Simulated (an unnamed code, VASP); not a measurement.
# CdTe: VASP beside the unnamed code, part 2 of 2

Aim: how closely do two programs agree when they are given the same cell, functional and k mesh? The cell is taken from a series of runs on this material, whose earlier steps may have relaxed, scaled, displaced or heated it; both programs get it as it stands.

VASP 6.6.1 and the unnamed code.

So far. Step 2 (VASP: single point, HSE06): The k-mesh is coarse for exact exchange; levels may shift by about 0.1 eV on a finer one.

## Step 3: unnamed code: single point, HSE06

Level of this step: the unnamed code beside VASP: Kohn-Sham DFT, plane waves, HSE06 (unnamed code).

The unnamed code runs on its PAW soft_1 files.

The same cell, functional, mesh and smearing now go to the unnamed code.

Contents of input.yaml:

```yaml
crystal:
  lattice:
    - [0.0, 3.2230571721, 3.2230571721]
    - [3.2230571721, 0.0, 3.2230571721]
    - [3.2230571721, 3.2230571721, 0.0]
  atoms:
    - { symbol: Te, position: [0.75, 0.75, 0.75] }
    - { symbol: Cd, position: [0.0, 0.0, 0.0] }
kpoints:
  mp_grid: { grid: [5, 5, 5] }
scf:
  occupations: { method: fermi_dirac, width: 0.02 }
hamiltonian:
  xc: hse06
  pseudopotentials: { kind: paw, paw: { folder: soft_1 } }
basis:
  ecutwfc: 600
output:
  forces: true
  stress: true
```

Run with:

```
$ dft run input.yaml --threads 8 --pin off --max-ram 18432MiB --backend cpu --events-out ev --progress --plain --runs-dir out
```

Numbers of over 12 decimals in the logs are rounded to 6 here.

Log:

```text
Warning: output.stress: scf.convergence.dr2_threshold = 1e-7 eV (the SCF's general default) is looser than the 2e-10 eV advised for a printed stress (1e-10 eV for each atom of the cell: 2). What an SCF threshold leaves in a stress goes as its square root, and in the free energy as the threshold itself, and one threshold admits the most on a small cell: [figures from the program's tests cut] Set scf.convergence.dr2_threshold to 2e-10 eV or tighter. The threshold is an SCF's pass mark: one that does not reach it within its budget of iterations ends unconverged, or closes short of it on a stop that the run arms, and scf.convergence.dr2_threshold's page says what that costs each kind of run
Warning: output.stress: scf.exx.energy_threshold = 1e-6 eV is looser than the 2e-8 eV advised for a stress under a hybrid functional (1e-8 eV for each atom of the cell: 2). Every SCF of the exchange loop can meet its threshold on dr2 while the loop round them stops early: no threshold on dr2 bounds what that leaves in the stress. Set scf.exx.energy_threshold to 2e-8 eV or tighter. The threshold is the loop's pass mark: a loop that does not reach it within its budget of cycles ends unconverged, and scf.exx.energy_threshold's page has the law
Engine: dft, aarch64-unknown-linux-gnu
Pseudopotentials: kind: paw
Pseudopotential: Te, paw, valence charge 16, recommended cutoff 420 eV (normal), soft_1/Te.paw
Pseudopotential: Cd, paw, valence charge 20, recommended cutoff 420 eV (normal), soft_1/Cd.paw
Functional definition: HSE06
  parameter a = 0.25
  parameter omega = 0.11/bohr
  exchange = pbe_x - a*pbe_x_sr(omega) + a*exact_x_sr(omega)
  correlation = pbe_c
Crystal: 2 atoms, lattice volume = 66.963 Å³
Basis set: ecut = 600 eV, 2229 PW (Γ), exchange–correlation on 80×80×80 points (8 copies of the dense FFT grid, shifted against one another)
Bands: 22, of which v1, the nominal top of the filled ones, is band 18 counted from 1 (17 counted from 0)
Symmetry: 24 space group operations
Space group: F-43m (ITA 216), of the structure as read, at distance tolerance 4.1e-5 Å
k-points: 10 of 125 (time reversal used)
Non-local potential: Te, projectors of the file, l = 0: 2, l = 1: 2, l = 2: 2, l = 3: 1
Non-local potential: Cd, projectors of the file, l = 0: 3, l = 1: 2, l = 2: 2, l = 3: 1
PAW form: soft (Blöchl's): semilocal exchange-correlation on the pseudo side does not see the compensation charge
PAW frozen core: Te, regenerated for the run's functional, and the local potential with it (the file was generated under x = pbe(κ = 0.804, μ = 0.219515), c = pbe(β = 0.066725))
PAW frozen core: Cd, regenerated for the run's functional, and the local potential with it (the file was generated under x = pbe(κ = 0.804, μ = 0.219515), c = pbe(β = 0.066725))
PAW one-centre angular grid: Te, 590 points (default); XC on 64 Gauss nodes
PAW one-centre angular grid: Cd, 590 points (default); XC on 64 Gauss nodes
Initial density: superposition of atomic densities (chi_scale 0.1, normalization cell, long waves kept (reshape's long-wave potential 0.00 eV rms))
Initial wavefunctions: pseudopotential atomic-orbital guess
Functional: x = pbe(κ = 0.804, μ = 0.219515), c = pbe(β = 0.066725), warm-up for x = pbe(κ = 0.804, μ = 0.219515) + 0.25 (exact − pbe) at short range (hse, ω = 0.207870 Å⁻¹), c = pbe(β = 0.066725); HSE06 as pw.x's `hse` composes it (authors' and Libxc's form: `xc: wpbeh`)
iter 1 solved again at ethr=5.68e-4 eV; its pass at ethr=1.00e-1 eV (dr2=2.04e-1 eV) is discarded
SCF iter   1: F=—  HF=-15235.454100 eV  |F-HF|=—  |Δ(HF+E_count)|=         —  Δρ=2.09e-2  dr2=2.02e-1  ethr=5.68e-4  ⟨swp⟩=4.9  Hψ=1270  notcnv=0
preconditioner: auto → none  [insulator: Δε(μ)=0.724 eV  Ē_g=11.652 eV  σ=0.020 eV  W_gap=1.00  n_scr=14 (ndim 8)  ℏωp=19.3 eV  f_vac=0.150  D(μ)=0.00/eV (n_scr^D=0)]
SCF iter   2: F=—  HF=-15235.431861 eV  |F-HF|=—  |Δ(HF+E_count)|=   2.22e-2  Δρ=9.00e-3  dr2=4.32e-2  ethr=5.61e-4  ⟨swp⟩=3.0  Hψ=562  notcnv=0
SCF iter   3: F=—  HF=-15235.436063 eV  |F-HF|=—  |Δ(HF+E_count)|=   4.20e-3  Δρ=4.23e-3  dr2=7.67e-3  ethr=1.20e-4  ⟨swp⟩=3.0  Hψ=555  notcnv=0
iter 4 solved again at ethr=2.92e-7 eV; its pass at ethr=2.13e-5 eV (dr2=1.05e-4 eV) is discarded
SCF iter   4: F=—  HF=-15235.436625 eV  |F-HF|=—  |Δ(HF+E_count)|=   5.62e-4  Δρ=6.23e-4  dr2=1.05e-4  ethr=2.92e-7  ⟨swp⟩=4.0  Hψ=1049  notcnv=0
SCF iter   5: F=-15235.436685 eV  HF=-15235.436685 eV  |F-HF|=4.72e-8  |Δ(HF+E_count)|=   5.97e-5  Δρ=1.57e-4  dr2=9.65e-6  ethr=2.92e-7  ⟨swp⟩=3.1  Hψ=481  notcnv=0
SCF 1 stopped early in 5 iterations: F = -15235.436685 eV  dr2 = 9.65e-6
  greatest PAW one-centre occupation: 1.000 electrons in one spin orbital (limit 2), on the Cd atom at site 1 (counted from 0), in its partial waves of l = 0
Initial density: handed on by an earlier stage of this run
Initial wavefunctions: those handed on with the density
Functional: x = pbe(κ = 0.804, μ = 0.219515) + 0.25 (exact − pbe) at short range (hse, ω = 0.207870 Å⁻¹), c = pbe(β = 0.066725); HSE06 as pw.x's `hse` composes it (authors' and Libxc's form: `xc: wpbeh`)
Exchange kernel: α = 0.2500, screened, ω = 0.2079 Å⁻¹, Wigner–Seitz truncation, v(0) = 1046.3181 eV·Å³, q-mesh 5×5×5, nearest image of the exchange supercell L = 22.79 Å, pair-density grid 20×20×20, without the augmentation charges, whose exchange is taken in its separable form by FFT convolution over the k-point mesh (sized by the pseudopotential files, 30×30×30 at the most), smooth part of the exact exchange by density-matrix convolution
Frozen-core exchange: fock
SCF iter   1: F=—  HF=-15243.769215 eV  |F-HF|=—  |Δ(HF+E_count)|=         —  Δρ=6.08e-3  dr2=1.80e-2  ethr=2.68e-7  ⟨swp⟩=7.8  Hψ=1103  notcnv=0
preconditioner: auto → none  [insulator: Δε(μ)=1.629 eV  Ē_g=13.315 eV  σ=0.020 eV  W_gap=1.00  n_scr=14 (ndim 8)  ℏωp=19.3 eV  f_vac=0.182  D(μ)=0.00/eV (n_scr^D=0)]
SCF iter   2: F=—  HF=-15243.764422 eV  |F-HF|=—  |Δ(HF+E_count)|=   4.79e-3  Δρ=1.68e-3  dr2=1.55e-3  ethr=2.68e-7  ⟨swp⟩=4.0  Hψ=769  notcnv=0
SCF iter   3: F=—  HF=-15243.771927 eV  |F-HF|=—  |Δ(HF+E_count)|=   7.50e-3  Δρ=1.19e-3  dr2=6.11e-4  ethr=2.68e-7  ⟨swp⟩=4.1  Hψ=753  notcnv=0
SCF iter   4: F=—  HF=-15243.771810 eV  |F-HF|=—  |Δ(HF+E_count)|=   1.17e-4  Δρ=1.82e-4  dr2=2.94e-5  ethr=2.68e-7  ⟨swp⟩=4.0  Hψ=555  notcnv=0
SCF iter   5: F=-15243.771939 eV  HF=-15243.771943 eV  |F-HF|=3.98e-6  |Δ(HF+E_count)|=   1.33e-4  Δρ=1.06e-4  dr2=7.68e-6  ethr=3.31e-8  ⟨swp⟩=4.2  Hψ=606  notcnv=0
SCF 2 stopped early in 5 iterations: F = -15243.771939 eV  dr2 = 7.68e-6
  greatest PAW one-centre occupation: 1.002 electrons in one spin orbital (limit 2), on the Cd atom at site 1 (counted from 0), in its partial waves of l = 0
hybrid outer 1: dexx = +8.788e-3 eV, tail = 5.48e-5 eV
Exchange kernel: α = 0.2500, screened, ω = 0.2079 Å⁻¹, Wigner–Seitz truncation, v(0) = 1046.3181 eV·Å³, q-mesh 5×5×5, nearest image of the exchange supercell L = 22.79 Å, pair-density grid 20×20×20, without the augmentation charges, whose exchange is taken in its separable form by FFT convolution over the k-point mesh (sized by the pseudopotential files, 30×30×30 at the most), smooth part of the exact exchange by density-matrix convolution
Frozen-core exchange: fock
SCF iter   1: F=—  HF=-15243.771930 eV  |F-HF|=—  |Δ(HF+E_count)|=         —  Δρ=3.65e-5  dr2=4.74e-7  ethr=7.61e-7  ⟨swp⟩=4.0  Hψ=498  notcnv=0
preconditioner: auto → none  [insulator: Δε(μ)=1.692 eV  Ē_g=13.254 eV  σ=0.020 eV  W_gap=1.00  n_scr=14 (ndim 8)  ℏωp=19.3 eV  f_vac=0.185  D(μ)=0.00/eV (n_scr^D=0)]
SCF iter   2: F=—  HF=-15243.771930 eV  |F-HF|=—  |Δ(HF+E_count)|=   8.54e-7  Δρ=1.81e-5  dr2=1.91e-7  ethr=1.15e-9  ⟨swp⟩=4.2  Hψ=717  notcnv=0
SCF iter   3: F=—  HF=-15243.771930 eV  |F-HF|=—  |Δ(HF+E_count)|=   2.57e-8  Δρ=6.88e-6  dr2=1.52e-8  ethr=4.49e-10  ⟨swp⟩=3.0  Hψ=475  notcnv=0
SCF iter   4: F=-15243.771930 eV  HF=-15243.771930 eV  |F-HF|=3.64e-11  |Δ(HF+E_count)|=   3.62e-9  Δρ=6.60e-7  dr2=2.68e-9  ethr=3.55e-11  ⟨swp⟩=3.4  Hψ=499  notcnv=0
SCF 3 converged in 4 iterations: F = -15243.771930 eV  dr2 = 2.68e-9
  Residual-converged pass: ⟨swp⟩=3.0  Hψ=518  notcnv=0  max |occ|·‖R‖ = 2.3e-6 eV (tolerance 2.4e-6 eV)  dr2=2.68e-9  dr2_onsite=2.55e-11  max |Δocc| = 0.0e0
hybrid outer 2: dexx = +4.864e-7 eV, tail = 2.15e-8 eV, Δε = 4.60e-3 eV (about 1.37e-4 eV left of the loop's levels)
hybrid SCF converged: 2 outer / 9 inner (+5 warm-up), last move |dexx| = 4.86e-7 eV, tail = 2.15e-8 eV
Stability not checked: this state was not tested for a lower state beside it, because the functional holds exact exchange (a hybrid, or Hartree-Fock), whose exchange loop this test does not read (fock_operator; see scf.lower_state_search)
Free energy (F): -15243.771931 eV
Frozen-core exchange: fock
Harris-Foulkes:  -15243.771931 eV  (|F-HF|=3.64e-11)
Internal energy: -15243.771931 eV  (E = F + TS)
E sigma→0 (E₀):  -15243.771931 eV
Fermi energy:    8.056082 eV
--- Per-component energies (eV) ---
  E_band       = -873.151551
  E_kinetic    = 614.227560
  E_local      = -5775.687467  (includes V_loc(G=0)·N_el)
  E_nonlocal   = 184.453937
  E_hartree    = 2727.625929
  E_xc         = -223.639559
  E_vxc        = -237.377582  (∫ρ·V_xc dr)
  E_exx        = -133.577527  (= α·E_x^exact, valence–valence)
  E_paw        = -8703.803184  (= ΣΔE_a)
  E_vpaw       = -846.865899  (= ΣTr[D̂ρ^β])
  E_aug_tail   = -0.000053  (compensation charges beyond the density's cutoff)
  E_ewald      = -3932.588847
  E_core_change = -0.782710  (= ΣΔE_core)
  E_smearing   = -0.000000  (= −TS)
  E_closure    = -0.000011  (closes the sum)
  Σ components = -15243.771931   (vs F -15243.771931, Δ=3.64e-12)
--- Forces (eV/Å), atoms counted from 1 ---
  atom   1  Te     0.00000000    -0.00000000    -0.00000000
  atom   2  Cd    -0.00000000     0.00000000     0.00000000
  max |Σ_I F_I| component: 2.78e-17 eV/Å
--- Stress (GPa, compression-positive) ---
        2.471871      -0.000000      -0.000000
       -0.000000       2.471871       0.000000
       -0.000000       0.000000       2.471871
  P = ⅓ Tr σ = 2.4719 GPa (24.719 kbar)
--- Band table (eV; the first three rows and the last of 10) ---
  k-point 0: bands = [... 14 lower, -2.2019, 7.1994, 7.1994, 7.1994, 8.8908]
  k-point 1: bands = [... 14 lower, -2.2032, 4.9667, 6.8629, 6.8629, 10.0331]
  k-point 2: bands = [... 14 lower, -1.8597, 2.7322, 6.4131, 6.4131, 9.9158]
  k-point 9: bands = [... 14 lower, -1.5583, 2.7828, 4.6078, 5.3033, 12.0727]
  guard bands above this table: 3 of the run's 22 bands. The solve was not asked for them (output.publish_guard_bands: true or output.eigenvalues: true publishes all)
```

Together with a second run for the bands (not shown), it took 4.5 min on 8 threads of Arm Neoverse V1, shared host.

The run ends at a pressure of 2.47 GPa.

## Step 4: Side by side

Known differences besides the potentials themselves: exact exchange at q = 0 is treated differently, which shows on coarse meshes; VASP keeps PBE cores, the unnamed code makes them for the functional; the data sets hold 36 valence electrons in the unnamed code (on its PAW soft_1 files) and 18 in VASP; the cutoff is 600 eV in the unnamed code and 400 eV in VASP; VASP takes a coarser grid for exact exchange (PRECFOCK = Fast). Total energies have different zeros and are not compared.

The two programs side by side:

| quantity | unnamed code | VASP | difference |
| --- | --- | --- | --- |
| pressure (GPa) | 2.47 | 2.11 | +0.37 |
| gap on the k mesh (eV) | 1.691 | 1.603 | +0.089 |

A gap on the mesh is an upper bound, since the band edges may lie between its points.

## Step 5: Results

| Quantity | Value |
| --- | --- |
| difference in gap on the k mesh (single point, HSE06) | 0.089 eV |

**Reading.** The difference in gap on the k mesh is 0.089 eV (single point, HSE06), beyond the 0.08 eV picked in this series as the mark of a large difference. The data sets hold unlike numbers of valence electrons (36 in the unnamed code and 18 in VASP), so part of the differences may come from the potentials. What causes the difference of the single point, HSE06 pair stays open here. Such differences can come from data sets, numerical settings and the points named under the comparisons, not from the functional's error against experiment.

[Lines on the potential files, build, host, timing and source positions are cut from VASP's logs without a mark.]

[Logs are printed without paths, hosts, clocks, repeated set-up lines and the standing remarks that a program may print on its own settings, such as how far it seeks lower states.]

[Hosts, paths, dates, database ids (printed as entryN), source tags and the programs' standing remarks are cut or masked in the printed files.]

[VASP runs that did not converge can be left out without a line of their own.]
